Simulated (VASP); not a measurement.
```yaml
crystal:
  lattice:
    - [-2.14809, 2.14809, 2.14809]
    - [2.14809, -2.14809, 2.14809]
    - [2.14809, 2.14809, -2.14809]
  atoms:
    - { symbol: Eu, position: [0.00000, 0.00000, 0.00000] }
```

Method: PBEsol GGA, VASP's PBE PAW potentials (set 64) (plane waves; VASP). Settings: 480 eV cut-off, 12×12×12 Γ-centred mesh, first-order Methfessel-Paxton smearing of 0.10 eV, potentials Eu_2.

The 4f electrons are frozen in the core of the lanthanide potential, so the 4f levels and their magnetism are missing from this metal.

Stress in GPa, positive for a compressed cell; the cube axes lie along x, y and z, and the ions stay on their sites.

```tsv
strain	σxx	σyy	σzz
none	0.15	0.15	0.15
εxx = -1.0 %, εyy = -1.0 %	0.49	0.49	0.39
εxx = +0.5 %, εyy = +0.5 %, εzz = +0.5 %	-0.07	-0.07	-0.07
εzz = -0.5 %	0.21	0.21	0.26
```

### Question
Fit C11 and C12 to these rows, and predict the stress for εxx = -4.0 %, εzz = -4.0 %.

### Answer
Least squares on Δσ_i = −C11 ε_i − C12 (ε_j + ε_k) over all components shown gives C11 = 22 GPa and C12 = 12 GPa, and so σxx, σyy, σzz = 1.49, 1.09, 1.49 GPa. The run gave 1.52, 1.11, 1.52 GPa; the difference holds the non-linear terms and numerical noise.

Left out are shears, moved atoms, failed runs and, from the fit, strains over 2.5 %.

The compound is Eu in the bcc structure.
